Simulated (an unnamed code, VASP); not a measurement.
**W2C: VASP beside the unnamed code**

Wanted: the spread between two codes on one cell, functional and k mesh. The cell is taken from a series of runs on this material, whose earlier steps may have relaxed, scaled, displaced or heated it; both programs get it as it stands.

Calculated with the unnamed code; plane waves, with VASP 6.6.1 beside it; PBE.

## Step 1: The structure

The cell holds 3 atoms: 1 C and 2 W. Its edges and angles: a = 2.874 Å, b = 2.852 Å, c = 28.600 Å, α = 90.0°, β = 90.0°, γ = 120.2°. Vacuum lies along c.

## Step 2: unnamed code: zone-centre phonons, PBE

The unnamed code runs on its PAW soft_1 files.

Second derivatives magnify differences that forces hide, and they need a tight electronic threshold.

input.yaml

```yaml
crystal:
  lattice:
    - [2.8739283236, 0.0, 0.0]
    - [-1.4369641618, 2.4640059875, 0.0]
    - [0.0, 0.0, 28.6]
  atoms:
    - { symbol: C, position: [0.0, 0.0, 0.3496503497] }
    - { symbol: W, position: [0.3353766959, 0.6707533918, 0.396333673] }
    - { symbol: W, position: [0.6646233041, 0.3292466082, 0.3029670264] }
  periodic: [true, true, false]
kpoints:
  mp_grid: { grid: [18, 18, 1] }
hamiltonian:
  xc: pbe
  pseudopotentials: { kind: paw, paw: { folder: soft_1 } }
scf:
  occupations: { method: methfessel_paxton, width: 0.2 }
output:
  eigenvalues: true
phonons:
  method: dfpt
```

Launch:

```bash
> dft run input.yaml --threads 4 --pin off --max-ram 16384MiB --backend cpu --events-out ev --progress --plain --runs-dir out
```

Numbers of over 12 decimals in the logs are rounded to 6 here.

The log of the run:

```text
Warning: crystal.symmetry: narrowed to the stabiliser of the run's FFT grids — unitary ops 4 → 2. A phonons.method: dfpt run fills in the rows of the dynamical matrix that it does not solve by its symmetry operations, which is exact only for operations that map its FFT grids onto themselves: filled in by any other, the frequencies could depend on the order in which like atoms are typed, or, by more than the grids' own error, on where the crystal sits among the grids' points. Excluded: 2 operations. The run can therefore solve more perturbations, solve them on more k-points, or both, and cost more. [rest of the remark cut]
Engine: dft, aarch64-unknown-linux-gnu
Pseudopotentials: kind: paw
Pseudopotential: C, paw, valence charge 4, recommended cutoff 420 eV (normal), soft_1/C.paw
Pseudopotential: W, paw, valence charge 14, recommended cutoff 420 eV (normal), soft_1/W.paw
Functional definition: PBE
  parameter kappa = 0.804
  parameter beta = 0.066725
  exchange = pbe_x(kappa = kappa, mu = beta*pi^2/3)
  correlation = pbe_c(beta = beta)
Crystal: 3 atoms, lattice volume = 202.527 Å³
Basis set: ecut = 420 eV, 3967 PW (Γ), exchange–correlation on 40×40×384 points (8 copies of the dense FFT grid, shifted against one another)
Bands: 20, of which v1, the nominal top of the filled ones, is band 16 counted from 1 (15 counted from 0)
Symmetry: 4 space group operations
k-points: 91 of 324 (irreducible under 2 space group operations, time reversal used)
Non-local potential: C, projectors of the file, l = 0: 2, l = 1: 2, l = 2: 1
Non-local potential: W, projectors of the file, l = 0: 3, l = 1: 2, l = 2: 2, l = 3: 1
PAW form: soft (Blöchl's): semilocal exchange-correlation on the pseudo side does not see the compensation charge
PAW one-centre angular grid: C, 110 points (default); XC on 64 Gauss nodes
PAW one-centre angular grid: W, 590 points (default); XC on 64 Gauss nodes
Initial density: superposition of atomic densities (neutral atoms: chi_scale 0, normalization atom)
Initial wavefunctions: pseudopotential atomic-orbital guess
Functional: x = pbe(κ = 0.804, μ = 0.219515), c = pbe(β = 0.066725)
SCF iter   1: F=—  HF=-21022.479786 eV  |F-HF|=—  |Δ(HF+E_count)|=         —  Δρ=5.44e-2  dr2=1.35e1  ethr=3.10e-3  ⟨swp⟩=11.9  Hψ=33135  notcnv=0
automatic band count: the SCF goes on with 24 bands, as 20 were too few: they end inside the smearing window of the response
preconditioner: auto → LDOS  [metal: Δε(μ)=0.020 eV  Ē_g=9.438 eV  σ=0.200 eV  W_gap=0.08  n_scr=18 (ndim 8)  ℏωp=10.4 eV  f_vac=0.736  D(μ)=1.37/eV (n_scr^D=10)  β→1.0]
SCF iter   2: F=—  HF=-21025.316003 eV  |F-HF|=—  |Δ(HF+E_count)|=    2.84e0  S|Δr|=    0.00e0  Δρ=7.54e-2  dr2=3.00e1  ethr=3.10e-3  ⟨swp⟩=5.4  Hψ=7604  notcnv=0  defer=235
SCF iter   3: F=—  HF=-21020.054513 eV  |F-HF|=—  |Δ(HF+E_count)|=    5.26e0  S|Δr|=    0.00e0  Δρ=2.22e-2  dr2=1.89e0  ethr=3.10e-3  ⟨swp⟩=4.5  Hψ=6678  notcnv=0  defer=188
SCF iter   4: F=—  HF=-21019.713728 eV  |F-HF|=—  |Δ(HF+E_count)|=   3.41e-1  S|Δr|=    0.00e0  Δρ=2.54e-3  dr2=1.25e-2  ethr=3.10e-3  ⟨swp⟩=3.2  Hψ=4884  notcnv=0  defer=238
SCF iter   5: F=—  HF=-21019.717739 eV  |F-HF|=—  |Δ(HF+E_count)|=   4.01e-3  S|Δr|=    0.00e0  Δρ=8.86e-4  dr2=9.28e-4  ethr=3.91e-5  ⟨swp⟩=3.6  Hψ=4717  notcnv=0  defer=239
SCF iter   6: F=—  HF=-21019.717787 eV  |F-HF|=—  |Δ(HF+E_count)|=   4.81e-5  S|Δr|=    0.00e0  Δρ=3.27e-4  dr2=1.20e-4  ethr=2.90e-6  ⟨swp⟩=4.2  Hψ=4719  notcnv=0  defer=239
SCF iter   7: F=—  HF=-21019.717892 eV  |F-HF|=—  |Δ(HF+E_count)|=   1.06e-4  S|Δr|=    0.00e0  Δρ=6.24e-5  dr2=5.13e-6  ethr=3.75e-7  ⟨swp⟩=3.7  Hψ=4275  notcnv=0  defer=239
SCF iter   8: F=—  HF=-21019.717894 eV  |F-HF|=—  |Δ(HF+E_count)|=   1.16e-6  S|Δr|=    0.00e0  Δρ=1.56e-5  dr2=4.83e-7  ethr=1.60e-8  ⟨swp⟩=4.0  Hψ=4921  notcnv=0  defer=239
SCF iter   9: F=—  HF=-21019.718022 eV  |F-HF|=—  |Δ(HF+E_count)|=   1.29e-4  S|Δr|=    0.00e0  Δρ=5.73e-6  dr2=3.14e-8  ethr=1.51e-9  ⟨swp⟩=3.9  Hψ=4509  notcnv=0  defer=239
SCF iter  10: F=—  HF=-21019.718022 eV  |F-HF|=—  |Δ(HF+E_count)|=   5.20e-8  S|Δr|=    0.00e0  Δρ=7.89e-7  dr2=1.05e-9  ethr=9.81e-11  ⟨swp⟩=4.0  Hψ=4973  notcnv=0  defer=239
SCF iter  11: F=—  HF=-21019.718022 eV  |F-HF|=—  |Δ(HF+E_count)|=   1.48e-9  S|Δr|=    0.00e0  Δρ=1.75e-7  dr2=4.01e-11  ethr=3.29e-12  ⟨swp⟩=4.1  Hψ=4654  notcnv=0  defer=239
SCF iter  12: F=-21019.718022 eV  HF=-21019.718022 eV  |F-HF|=3.64e-12  |Δ(HF+E_count)|=  2.36e-10  S|Δr|=    0.00e0  Δρ=2.26e-8  dr2=8.13e-13  ethr=1.00e-12  ⟨swp⟩=25.7  Hψ=22336  notcnv=0
SCF 1 converged in 12 iterations: F = -21019.718022 eV  dr2 = 8.13e-13
  greatest PAW one-centre occupation: 0.999 electrons in one spin orbital (limit 2), on the W atom at site 2 (counted from 0), in its partial waves of l = 0
DFPT response loops at Γ: preconditioner auto → none (partly filled bands, converged f_vac=0.742); β = 0.50; Broyden in place of MSR1
SCF converged after 12 iterations
Stability not checked: this state was not tested for a lower state beside it, because cold or Methfessel-Paxton smearing, or corrected tetrahedra, fill the levels in a way that the test cannot read (fill_not_monotonic; see scf.lower_state_search)
Free energy (F): -21019.718022 eV
Harris-Foulkes:  -21019.718022 eV  (|F-HF|=3.64e-12)
Internal energy: -21019.716468 eV  (E = F + TS)
E sigma→0 (E₀):  -21019.717634 eV
Entropy (-TS):   -0.001554 eV (-0.518 meV/atom)
Fermi energy:    -5.181807 eV
Step filling:    the computed levels leave a gap of 0.0022 eV = 0.0 smearing widths at the electron count; against every level under it full and every level over it empty, smearing changes F+E_penalty+E_count by -2.512 meV and its σ→0 estimate by -2.124 meV
--- Per-component energies (eV) ---
  E_band       = -997.491326
  E_kinetic    = 928.845852
  E_local      = -74703.272061  (includes V_loc(G=0)·N_el)
  E_nonlocal   = -26.891783
  E_hartree    = 36826.933721
  E_xc         = -580.515217
  E_vxc        = -518.137762  (∫ρ·V_xc dr)
  E_paw        = -17255.316593  (= ΣΔE_a)
  E_vpaw       = -331.903417  (= ΣTr[D̂ρ^β])
  E_aug_tail   = 0.000311  (compensation charges beyond the density's cutoff)
  E_ewald      = 33790.499302
  E_smearing   = -0.001554  (= −TS)
  E_closure    = 0.000000  (closes the sum)
  Σ components = -21019.718022   (vs F -21019.718022, Δ=0.00e0)
--- Band table (eV; the first three rows and the last of 91) ---
  k-point 0: bands = [... 12 lower, -8.9409, -6.2044, -6.1377, -6.0710, -5.8493, -3.8463, -3.8165, -3.6630, ... 4 higher]
  k-point 1: bands = [... 12 lower, -8.9344, -6.2904, -6.0749, -6.0289, -5.9619, -4.2278, -4.0832, -3.4156, ... 4 higher]
  k-point 2: bands = [... 12 lower, -8.7511, -6.5461, -6.5195, -5.8966, -5.6394, -4.4943, -4.2882, -3.4031, ... 4 higher]
  k-point 90: bands = [... 12 lower, -7.6151, -6.8078, -6.5786, -5.8228, -4.2987, -3.3480, -2.1877, -1.1023, ... 4 higher]
--- Phonons (Γ-DFPT): 9 representative perturbations + reference, on 91 of 324 k-points (Σ response iterations 46) ---
  ASR residual: 1.502e-5 → 0.000e0 eV/Å²; symmetrization residual: 9.711e-6 eV/Å²
  The last average, over the group as it would stand without the narrowing to the FFT grids, took up to 1.275e-6 eV/Å² of the zone centre's force constants
  ASR residual per site (eV/Å²): 1.40e-5 1.50e-5 1.42e-5
  Γ frequencies (cm⁻¹): 0.00 0.00 0.00 92.62 95.88 162.66 573.95 577.33 717.69
  non-analytic LO–TO correction: not included (Born effective charges unavailable; polar crystals: no LO–TO splitting at Γ)
```

Wall time 1.8 min (4 threads of Arm Neoverse V2, shared host); peak memory 1.4 GiB.

Reading the cycles: dr2 is the Hartree energy of the density residual (eV), the measure of convergence; HF is the Harris–Foulkes estimate of the energy, which meets the free energy F at convergence.

(Part 1 of 2 ends here.)

[Lines on the potential files, build, host, timing and source positions are cut from VASP's logs without a mark.]

[Logs are printed without paths, hosts, clocks, repeated set-up lines and the standing remarks that a program may print on its own settings, such as how far it seeks lower states.]

[Hosts, paths, dates, database ids (printed as entryN), source tags and the programs' standing remarks are cut or masked in the printed files.]

[VASP runs that did not converge can be left out without a line of their own.]
